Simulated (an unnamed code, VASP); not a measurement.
# Si7C: VASP beside the unnamed code, part 3 of 3

One calculation is typed for both programs; each brings its own data sets. How far apart do they land? The cell is generated by rule, not measured, and may not be a known phase. The cell is taken from a series of runs on this material, whose earlier steps may have relaxed, scaled, displaced or heated it; both programs get it as it stands.

VASP 6.6.1 and the unnamed code.

So far: Starting point; the unnamed code: zone-centre phonons, LDA; VASP: zone-centre phonons, LDA.

**3. VASP: zone-centre phonons, LDA (continued)**

Level of this step: LDA; plane waves and PAW (C, Si); invented cell (VASP).

Numbers of over 12 decimals in the logs are rounded to 6 here.

From OUTCAR (step 3):

```text
ion  position               nearest neighbor table
   1  0.000  0.000  0.000-   5 1.99   6 1.99   7 1.99   8 1.99
   2  0.500  0.500  0.000-   5 2.31   6 2.31   7 2.31   8 2.31
   3  0.500  0.000  0.500-   5 2.31   6 2.31   7 2.31   8 2.31
   4  0.000  0.500  0.500-   5 2.31   6 2.31   7 2.31   8 2.31
   5  0.224  0.224  0.224-   1 1.99   2 2.31   3 2.31   4 2.31
   6  0.776  0.776  0.224-   1 1.99   2 2.31   3 2.31   4 2.31
   7  0.776  0.224  0.776-   1 1.99   2 2.31   3 2.31   4 2.31
   8  0.224  0.776  0.776-   1 1.99   2 2.31   3 2.31   4 2.31

  LATTYP: Found a simple cubic cell.
 ALAT       =     5.1278877848

 Subroutine GETGRP returns: Found 24 space group operations
 (whereof 24 operations were pure point group operations)

The static configuration has the point symmetry T_d .

 Found     20 irreducible k-points:

   k-points           NKPTS =     20   k-points in BZ     NKDIM =     20   number of bands    NBANDS=     24

   dimension x,y,z NGX =    42 NGY =   42 NGZ =   42
   dimension x,y,z NGXF=    84 NGYF=   84 NGZF=   84

   ENCUT  =  600.0 eV  44.10 Ry    6.64 a.u.  10.24 10.24 10.24*2*pi/ulx,y,z

   NELECT =      32.0000    total number of electrons

 k-points in reciprocal lattice and weights: Automatic mesh
   0.00000000  0.00000000  0.00000000       0.005
   0.16666667  0.00000000  0.00000000       0.028
   0.33333333  0.00000000  0.00000000       0.028
   0.50000000  0.00000000  0.00000000       0.014
   0.16666667  0.16666667  0.00000000       0.056
   0.33333333  0.16666667  0.00000000       0.111
   0.50000000  0.16666667  0.00000000       0.056
   0.33333333  0.33333333  0.00000000       0.056
   0.50000000  0.33333333  0.00000000       0.056
[...]
0.50000000  0.50000000  0.33333333       0.028
   0.50000000  0.50000000  0.50000000       0.005

 average (electrostatic) potential at core
       1 -52.6651       2 -83.5973       3 -83.5973       4 -83.5973       5 -84.1056
       6 -84.1056       7 -84.1056       8 -84.1056

  Total        0.0103023      0.0103023      0.0103023      0.0000000     -0.0000000      0.0000000
  in kB        0.1224137      0.1224137      0.1224137      0.0000000     -0.0000000      0.0000000
  external PRESSURE =       0.1224137 kB  Pullay stress =       0.0000000 kB

  energy-cutoff  :      600.00
  volume of cell :      134.84
      direct lattice vectors                 reciprocal lattice vectors
     5.127887785  0.000000000  0.000000000     0.195012068  0.000000000  0.000000000
     0.000000000  5.127887785  0.000000000     0.000000000  0.195012068  0.000000000
     0.000000000  0.000000000  5.127887785     0.000000000  0.000000000  0.195012068

 POSITION                                       TOTAL-FORCE (eV/Angst)
 -----------------------------------------------------------------------------------
[...]
3.98058      3.98058      1.14731        -0.004225     -0.004225      0.004225
      3.98058      1.14731      3.98058        -0.004225      0.004225     -0.004225
      1.14731      3.98058      3.98058         0.004225     -0.004225     -0.004225
 -----------------------------------------------------------------------------------
    total drift:                               -0.000000     -0.000000      0.000000

 Eigenvectors and eigenvalues of the dynamical matrix
 ----------------------------------------------------

   1 f  =   17.372707 THz   109.155939 2PiTHz  579.491136 cm-1    71.847712 meV
             X         Y         Z           dx          dy          dz
      0.000000  0.000000  0.000000    -0.452961    0.374784   -0.694511
      2.563944  2.563944  0.000000     0.011649   -0.009638   -0.028817
      2.563944  0.000000  2.563944     0.011649    0.015551    0.017861
      0.000000  2.563944  2.563944    -0.018794   -0.009638    0.017861
      1.147310  1.147310  1.147310     0.108827    0.068760    0.120520
      3.980578  3.980578  1.147310    -0.047392   -0.087459    0.102935
      3.980578  1.147310  3.980578     0.193129   -0.189345    0.204821
      1.147310  3.980578  3.980578     0.036910   -0.033126    0.018633

   2 f  =   17.372707 THz   109.155939 2PiTHz  579.491136 cm-1    71.847712 meV
             X         Y         Z           dx          dy          dz
      0.000000  0.000000  0.000000     0.631395    0.652504   -0.059681
      2.563944  2.563944  0.000000    -0.016237   -0.016780   -0.002476
      2.563944  0.000000  2.563944    -0.016237    0.027074    0.001535
      0.000000  2.563944  2.563944     0.026198   -0.016780    0.001535
      1.147310  1.147310  1.147310    -0.168247   -0.169268   -0.134795
      3.980578  3.980578  1.147310    -0.181671   -0.182693    0.153997
      3.980578  1.147310  3.980578    -0.021477   -0.040671    0.011975
      1.147310  3.980578  3.980578    -0.034901   -0.027246    0.007227

   3 f  =   17.372707 THz   109.155939 2PiTHz  579.491136 cm-1    71.847712 meV
             X         Y         Z           dx          dy          dz
      0.000000  0.000000  0.000000    -0.473444    0.511623    0.584872
      2.563944  2.563944  0.000000     0.012175   -0.013157    0.024268
      2.563944  0.000000  2.563944     0.012175    0.021228   -0.015041
      0.000000  2.563944  2.563944    -0.019644   -0.013157   -0.015041
      1.147310  1.147310  1.147310    -0.047155   -0.094838   -0.098383
      3.980578  3.980578  1.147310     0.084402    0.036720   -0.089796
      3.980578  1.147310  3.980578     0.067926   -0.069774    0.016698
      1.147310  3.980578  3.980578     0.199483   -0.201331   -0.204877

   4 f  =   14.567217 THz    91.528526 2PiTHz  485.910069 cm-1    60.245143 meV
             X         Y         Z           dx          dy          dz
      0.000000  0.000000  0.000000    -0.000000    0.000000   -0.000000
      2.563944  2.563944  0.000000     0.332002    0.330999   -0.000000
      2.563944  0.000000  2.563944    -0.332002    0.000000   -0.185930
      0.000000  2.563944  2.563944     0.000000   -0.330999    0.185930
      1.147310  1.147310  1.147310    -0.071282   -0.254493    0.325775
      3.980578  3.980578  1.147310    -0.254000   -0.071775   -0.325775
      3.980578  1.147310  3.980578     0.254000    0.254493    0.000493
      1.147310  3.980578  3.980578     0.071282    0.071775   -0.000493

   5 f  =   14.567217 THz    91.528526 2PiTHz  485.910069 cm-1    60.245143 meV
             X         Y         Z           dx          dy          dz
      0.000000  0.000000  0.000000     0.000000    0.000000   -0.000000
      2.563944  2.563944  0.000000     0.233138    0.017181    0.000000
      2.563944  0.000000  2.563944    -0.233138    0.000000    0.446886
      0.000000  2.563944  2.563944    -0.000000   -0.017181   -0.446886
      1.147310  1.147310  1.147310    -0.228026    0.105028    0.122998
      3.980578  3.980578  1.147310     0.211141   -0.334139   -0.122998
      3.980578  1.147310  3.980578    -0.211141   -0.105028    0.106114
      1.147310  3.980578  3.980578     0.228026    0.334139   -0.106114

   6 f  =   14.567217 THz    91.528526 2PiTHz  485.910069 cm-1    60.245143 meV
             X         Y         Z           dx          dy          dz
      0.000000  0.000000  0.000000    -0.000000    0.000000    0.000000
      2.563944  2.563944  0.000000    -0.299627    0.380132   -0.000000
      2.563944  0.000000  2.563944     0.299627    0.000000    0.141700
      0.000000  2.563944  2.563944     0.000000   -0.380132   -0.141700
      1.147310  1.147310  1.147310    -0.256409    0.216852    0.039557
      3.980578  3.980578  1.147310    -0.117157    0.077600   -0.039557
      3.980578  1.147310  3.980578     0.117157   -0.216852   -0.334009
      1.147310  3.980578  3.980578     0.256409   -0.077600    0.334009

   7 f  =   14.151863 THz    88.918777 2PiTHz  472.055334 cm-1    58.527376 meV
             X         Y         Z           dx          dy          dz
      0.000000  0.000000  0.000000    -0.036478   -0.069640   -0.012198
      2.563944  2.563944  0.000000     0.171442    0.327298    0.075011
      2.563944  0.000000  2.563944     0.171442    0.428246    0.057329
      0.000000  2.563944  2.563944     0.224319    0.327298    0.057329
      1.147310  1.147310  1.147310    -0.007664   -0.182991    0.120705
      3.980578  3.980578  1.147310    -0.045850   -0.221178   -0.211501
      3.980578  1.147310  3.980578    -0.225674   -0.335373   -0.097305
      1.147310  3.980578  3.980578    -0.263860   -0.297187    0.006509

   8 f  =   14.151863 THz    88.918777 2PiTHz  472.055334 cm-1    58.527376 meV
             X         Y         Z           dx          dy          dz
      0.000000  0.000000  0.000000    -0.068356    0.031234    0.026096
      2.563944  2.563944  0.000000     0.321263   -0.146798   -0.160478
      2.563944  0.000000  2.563944     0.321263   -0.192074   -0.122650
      0.000000  2.563944  2.563944     0.420350   -0.146798   -0.122650
      1.147310  1.147310  1.147310    -0.344142    0.182394    0.155229
      3.980578  3.980578  1.147310    -0.262446    0.264090    0.039020
      3.980578  1.147310  3.980578    -0.246361    0.050100    0.253010
      1.147310  3.980578  3.980578    -0.164666   -0.031596   -0.058761

   9 f  =   14.151863 THz    88.918777 2PiTHz  472.055334 cm-1    58.527376 meV
             X         Y         Z           dx          dy          dz
      0.000000  0.000000  0.000000    -0.018055    0.022446   -0.074157
      2.563944  2.563944  0.000000     0.084854   -0.105495    0.456027
      2.563944  0.000000  2.563944     0.084854   -0.138033    0.348530
      0.000000  2.563944  2.563944     0.111026   -0.105495    0.348530
      1.147310  1.147310  1.147310     0.013747    0.227877   -0.282870
      3.980578  3.980578  1.147310    -0.218406   -0.004276   -0.269121
      3.980578  1.147310  3.980578     0.084016   -0.060796   -0.212601
      1.147310  3.980578  3.980578    -0.148136    0.171356   -0.339391

  10 f  =   13.335774 THz    83.791140 2PiTHz  444.833540 cm-1    55.152305 meV
             X         Y         Z           dx          dy          dz
      0.000000  0.000000  0.000000     0.110094   -0.112663   -0.039742
      2.563944  2.563944  0.000000    -0.309199    0.316416   -0.128581
      2.563944  0.000000  2.563944    -0.309199   -0.364507    0.111617
      0.000000  2.563944  2.563944     0.356193    0.316416    0.111617
      1.147310  1.147310  1.147310    -0.122016    0.029626   -0.020015
      3.980578  3.980578  1.147310    -0.033594    0.118048   -0.014298
      3.980578  1.147310  3.980578     0.128647   -0.126898    0.230648
      1.147310  3.980578  3.980578     0.217070   -0.215320   -0.264961

  11 f  =   13.335774 THz    83.791140 2PiTHz  444.833540 cm-1    55.152305 meV
             X         Y         Z           dx          dy          dz
      0.000000  0.000000  0.000000    -0.116370   -0.088903   -0.070338
      2.563944  2.563944  0.000000     0.326824    0.249686   -0.227569
      2.563944  0.000000  2.563944     0.326824   -0.287635    0.197545
      0.000000  2.563944  2.563944    -0.376497    0.249686    0.197545
    [... 145 further lines ...]
      3.980578  1.147310  3.980578    -0.364757   -0.012146    0.038845
      1.147310  3.980578  3.980578    -0.364761   -0.012142    0.038882

 ELASTIC MODULI CONTR FROM IONIC RELAXATION (kBar)
 Direction    XX          YY          ZZ          XY          YZ          ZX
 --------------------------------------------------------------------------------
 XX         -10.8247    -10.1738    -10.1738     -0.0000     -0.0000     -0.0000
 YY         -10.1738    -10.8247    -10.1738     -0.0000      0.0000     -0.0000
 ZZ         -10.1738    -10.1738    -10.8247     -0.0000      0.0000     -0.0000
 XY          -0.0000     -0.0000     -0.0000   -426.4984     -0.0000      0.0000
 YZ          -0.0000      0.0000      0.0000     -0.0000   -426.4984     -0.0000
 ZX          -0.0000     -0.0000     -0.0000      0.0000     -0.0000   -426.4984
 --------------------------------------------------------------------------------
```

Energies printed during the response cycles are not total energies of the cell.

**4. Differences**

Known differences besides the potentials themselves: the cutoff is 420 eV in the unnamed code and 600 eV in VASP; VASP's log shows a relativistic correction to its local exchange, the unnamed code's none. Total energies have different zeros and are not compared.

The two programs side by side:

| quantity | unnamed code | VASP | difference |
| --- | --- | --- | --- |
| optical mode 1 to 3 (cm⁻¹) | 148.6 | 149.0 | -0.31 % |
| optical mode 4 to 6 (cm⁻¹) | 153.6 | 153.6 | -0.03 % |
| optical mode 7 (cm⁻¹) | 433.5 | 433.5 | +0.00 % |
| optical mode 8 to 9 (cm⁻¹) | 440.1 | 440.5 | -0.08 % |
| optical mode 10 to 12 (cm⁻¹) | 444.5 | 444.8 | -0.07 % |
| optical mode 13 to 15 (cm⁻¹) | 470.9 | 472.1 | -0.25 % |
| optical mode 16 to 18 (cm⁻¹) | 485.7 | 485.9 | -0.05 % |
| optical mode 19 to 21 (cm⁻¹) | 577.6 | 579.5 | -0.32 % |

Modes are paired by rising frequency, not by their patterns, so a pair may set unlike modes beside each other; they are those without the splitting of longitudinal modes.

**5. Outcome**

```json
{
 "r.m.s. difference of the optical zone-centre modes, each program's sorted by frequency (zone-centre phonons, LDA)": "0.88 cm⁻¹"
}
```

**Reading.** The r.m.s. difference of the optical zone-centre modes, each program's sorted by frequency is 0.88 cm⁻¹ (zone-centre phonons, LDA). How closely two codes agree says nothing of how well the functional describes the real material.

Measured cost of the runs behind these results (DFPT phonons, LDA, Si7C, 8 atoms, k-mesh 6×6×6), on shared hosts:

| program | cutoff | hardware | wall time |
| --- | --- | --- | --- |
| VASP | 600 eV | 2 MPI ranks of Intel Xeon Platinum 8375C at 2.90GHz (Ice Lake) | not given |
| unnamed code | 420 eV | 4 threads of Arm Neoverse V1 | 43 s |

[Lines on the potential files, build, host, timing and source positions are cut from VASP's logs without a mark.]

[Logs are printed without paths, hosts, clocks, repeated set-up lines and the standing remarks that a program may print on its own settings, such as how far it seeks lower states.]

[Hosts, paths, dates, database ids (printed as entryN), source tags and the programs' standing remarks are cut or masked in the printed files.]

[VASP runs that did not converge can be left out without a line of their own.]
